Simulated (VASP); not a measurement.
The system is HfGe.

```
Hf Ge
1.0
     3.75000    0.00000    0.00000
    -1.87500    3.24760    0.00000
     0.00000    0.00000   12.15000
Hf Ge
4 4
Direct
  0.66667 0.33333 0.87500
  0.66667 0.33333 0.62500
  0.33333 0.66667 0.37500
  0.33333 0.66667 0.12500
  0.33333 0.66667 0.75000
  0.00000 0.00000 0.50000
  0.66667 0.33333 0.25000
  0.00000 0.00000 0.00000
```

The cell was built by a generator and needn't be a form met in nature.

- Program: VASP 6.6.1
- Task: relaxation of cell and atoms
- Functional: PBE
- Potentials or basis: VASP PAW PBE potentials, release 64 (Hf_pv, Ge_d)
- Cutoff: 520 eV
- k mesh: 5 × 5 × 2
- Occupations: gaussian, width 0.15 eV
- Spin: no spin polarisation

At the start: pressure 16.7 GPa; volume 18.50 Å³/atom.

Question: How do energy, volume and symmetry change on relaxing?

Answer: Over 10 steps the energy falls by 134.0 meV/atom and the volume is 20.57 Å³/atom (+11.2 %); space group P6_3/mmc (No. 194, to 0.05 Å).

Step by step:
```
step  energy change (eV)  largest force (eV/Å)  pressure (GPa)  volume (Å³)
   1              0.0000                1.5297           16.67       147.97
   2              0.3548                0.2493          -14.28       192.91
   3             -1.0114                0.2916           -1.35       166.97
   4             -1.0138                0.3162           -2.15       166.37
   5             -0.7999                0.7616            6.39       157.00
   6             -1.0133                0.3644           -0.45       165.00
   7             -1.0145                0.3498           -1.23       165.38
   8             -1.0669                0.0201            0.20       163.56
   9             -1.0700                0.0682            0.69       162.95
  10             -1.0721                0.0749           -0.29       164.53
```

Final structure:
```
Hf Ge
1.0
     3.80364    0.00000    0.00000
    -1.90182    3.29405    0.00000
     0.00000    0.00000   13.13143
Hf Ge
4 4
Direct
  0.66667 0.33333 0.87975
  0.66667 0.33333 0.62025
  0.33333 0.66667 0.37975
  0.33333 0.66667 0.12025
  0.33333 0.66667 0.75000
  0.00000 0.00000 0.50000
  0.66667 0.33333 0.25000
  0.00000 0.00000 0.00000
```

Caveat: the k mesh is coarse (spacing up to 0.39 Å⁻¹), so the values aren't converged.

The PBE cell relaxation behind this (8 atoms in its input) took 9 min (wall time) on one MPI rank of Intel Xeon Platinum 8259CL (Skylake/Cascade Lake). Launch command: `mpirun -np 1 vasp_std > vasp.out`. The host was shared with other jobs, which can slow a run.
